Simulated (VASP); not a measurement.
Method: r2SCAN meta-GGA, VASP's PBE PAW potentials (set 64) (plane waves; VASP).

VASP input:

**INCAR**
```
PREC  =  Accurate
ISMEAR  =  1   # Methfessel-Paxton
LREAL  =  F   # projection in real space or not
NSW  =  60
ENCUT  =  400
LCHARG  =  F
EDIFFG  =  -0.01   # ionic stop
LASPH  =  T
NELM  =  100
IBRION  =  2   # conjugate gradients
ALGO  =  Normal
ISIF  =  3
SIGMA  =  0.1   # width (eV)
LWAVE  =  F
SYSTEM  =  Hf
METAGGA  =  R2SCAN
LMAXMIX  =  6   # l cut-off of mixed one-centre charges
LMIXTAU  =  T
EDIFF  =  1E-6   # SCF stop (eV)
```

### POSCAR
```
Hf
1
   -1.7674900000     1.7674900000     1.7674900000
    1.7674900000    -1.7674900000     1.7674900000
    1.7674900000     1.7674900000    -1.7674900000
Hf
1
Direct
  0.0000000000   0.0000000000   0.0000000000
```

**KPOINTS**
```
Automatic mesh
0
Gamma
13 13 13
0 0 0
```

POTCAR, in this order: Hf_pv (PBE.64 set). Program: vasp_std.

What VASP printed:

### OSZICAR
```
       N       E                     dE             d eps       ncg     rms          rms(c)
DAV:   1    -0.334707108614E+02   -0.33471E+02   -0.54510E+03  1536   0.869E+02
DAV:   2    -0.475419690983E+02   -0.14071E+02   -0.13585E+02  2405   0.118E+02
DAV:   3    -0.477818250592E+02   -0.23986E+00   -0.23259E+00  1735   0.112E+01
DAV:   4    -0.477835814625E+02   -0.17564E-02   -0.17543E-02  1869   0.925E-01
DAV:   5    -0.477836005284E+02   -0.19066E-04   -0.19064E-04  1880   0.661E-02    0.492E+01
DAV:   6    -0.445273097276E+02    0.32563E+01   -0.73244E-01  1568   0.852E+00    0.259E+01
DAV:   7    -0.452306520098E+02   -0.70334E+00   -0.39611E-01  1525   0.685E+00    0.726E+00
DAV:   8    -0.441981141236E+02    0.10325E+01   -0.42993E-01  1545   0.676E+00    0.515E+00
DAV:   9    -0.449355781296E+02   -0.73746E+00   -0.30932E-01  1523   0.417E+00    0.221E+00
DAV:  10    -0.449243895260E+02    0.11189E-01   -0.11193E-02  1546   0.116E+00    0.467E-01
DAV:  11    -0.449392825761E+02   -0.14893E-01   -0.11060E-02  1517   0.972E-01    0.447E-01
DAV:  12    -0.449395118301E+02   -0.22925E-03   -0.45930E-03  1514   0.835E-01    0.571E-01
DAV:  13    -0.449383070015E+02    0.12048E-02   -0.11064E-03  1537   0.339E-01    0.200E-01
DAV:  14    -0.449381597360E+02    0.14727E-03   -0.19598E-04  1572   0.133E-01    0.661E-02
DAV:  15    -0.449381750124E+02   -0.15276E-04   -0.36575E-05  1606   0.624E-02    0.558E-02
DAV:  16    -0.449381819126E+02   -0.69002E-05   -0.90941E-06  1602   0.365E-02    0.104E-01
DAV:  17    -0.449381744395E+02    0.74731E-05   -0.95353E-06  1593   0.338E-02    0.179E-02
DAV:  18    -0.449381780166E+02   -0.35771E-05   -0.43317E-07   773   0.777E-03    0.218E-02
DAV:  19    -0.449381769528E+02    0.10638E-05   -0.33926E-08   762   0.239E-03    0.164E-02
DAV:  20    -0.449381772361E+02   -0.28334E-06   -0.79158E-08   762   0.276E-03
   1 F= -.44938177E+02 E0= -.44937754E+02  d E =-.449382E+02
```

File OUTCAR:
```
------------------------ aborting loop because EDIFF is reached ----------------------------------------
  FORCE on cell =-STRESS in cart. coord.  units (eV):
  Direction    XX          YY          ZZ          XY          YZ          ZX
  --------------------------------------------------------------------------------------
  Total       -0.0085556     -0.0085556     -0.0085556      0.0000000     -0.0000000      0.0000000
  in kB       -0.6206271     -0.6206271     -0.6206271      0.0000000     -0.0000000      0.0000000
  external PRESSURE =      -0.6206271 kB  Pullay stress =       0.0000000 kB
  volume of cell :       22.09
      direct lattice vectors                 reciprocal lattice vectors
    -1.767490000  1.767490000  1.767490000     0.000000000  0.282887032  0.282887032
     1.767490000 -1.767490000  1.767490000     0.282887032  0.000000000  0.282887032
     1.767490000  1.767490000 -1.767490000     0.282887032  0.282887032  0.000000000
 POSITION                                       TOTAL-FORCE (eV/Angst)
 -----------------------------------------------------------------------------------
      0.00000      0.00000      0.00000         0.000000      0.000000     -0.000000
 -----------------------------------------------------------------------------------
    total drift:                                0.000000      0.000000      0.000000
  FREE ENERGIE OF THE ION-ELECTRON SYSTEM (eV)
  ---------------------------------------------------
  free  energy   TOTEN  =       -44.9381772361 eV

  energy  without entropy=      -44.9369082895  energy(sigma->0) =      -44.93775425

 reached required accuracy - stopping structural energy minimisation
```
(Selected blocks of OUTCAR.)

The structure comes from a computed database's Hf entry (Im-3m); how it stands against other phases isn't given here. The relaxation stopped at its first step, since the starting cell already met the EDIFFG criterion at this level.
